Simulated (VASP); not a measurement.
Calculation: PBE GGA, VASP's PBE PAW potentials (set 64) (plane waves; VASP).

VASP input:

### POSCAR
```
TlBr
1.0
  4.0486651637   0.0000000000   0.0000000000
  0.0000000000   4.0486651637   0.0000000000
  0.0000000000   0.0000000000   4.0486651637
Tl Br
1 1
Direct
  0.0000000000   0.0000000000   0.0000000000
  0.5000000000   0.5000000000   0.5000000000
```

**KPOINTS**
```
Automatic mesh
0
Gamma
6 6 6
0 0 0
```

**INCAR**
```
# general
SYSTEM   =  TlBr
PREC     =  Accurate
ENCUT    =  480
LREAL    =  .FALSE.
LASPH    =  .TRUE.

# electronic loop
EDIFF    =  1E-6
NELM     =  100
ALGO     =  Normal
LMAXMIX  =  4

# smearing
ISMEAR   =  0
SIGMA    =  0.05

# functional
GGA      =  PE

# ions
IBRION   =  2
NSW      =  60
ISIF     =  3
EDIFFG   =  -0.01

# output
LWAVE    =  .FALSE.
LCHARG   =  .FALSE.
```

POTCAR, in this order: Tl_d Br (PBE.64 set). Program: vasp_std.

Unless said otherwise, spin-orbit coupling is left out, though it shifts the bands of the heavy elements here.

### Question
Estimate the energy per atom (σ→0), band gap (on the k-mesh).

### Answer

```json
{
  "energy per atom (σ→0)": "-2.773 eV/atom",
  "band gap (on the k-mesh)": "1.99 eV"
}
```

OSZICAR:
```
...
DAV:   6    -0.557410886487E+01    0.27348E+00   -0.47425E-01   640   0.372E+00    0.150E+00
DAV:   7    -0.554460535221E+01    0.29504E-01   -0.15426E-01   572   0.187E+00    0.832E-01
DAV:   8    -0.554533716894E+01   -0.73182E-03   -0.19024E-02   608   0.995E-01    0.135E-01
DAV:   9    -0.554513828708E+01    0.19888E-03   -0.16348E-03   658   0.228E-01    0.811E-02
DAV:  10    -0.554529984674E+01   -0.16156E-03   -0.37647E-04   572   0.110E-01    0.226E-02
DAV:  11    -0.554529588119E+01    0.39656E-05   -0.41921E-05   638   0.466E-02    0.541E-03
DAV:  12    -0.554529674221E+01   -0.86102E-06   -0.33515E-06   584   0.119E-02
   1 F= -.55452967E+01 E0= -.55452967E+01  d E =-.554530E+01
```

The compound is TlBr in the CsCl type structure. It was relaxed first. The start is the result of an earlier pass.
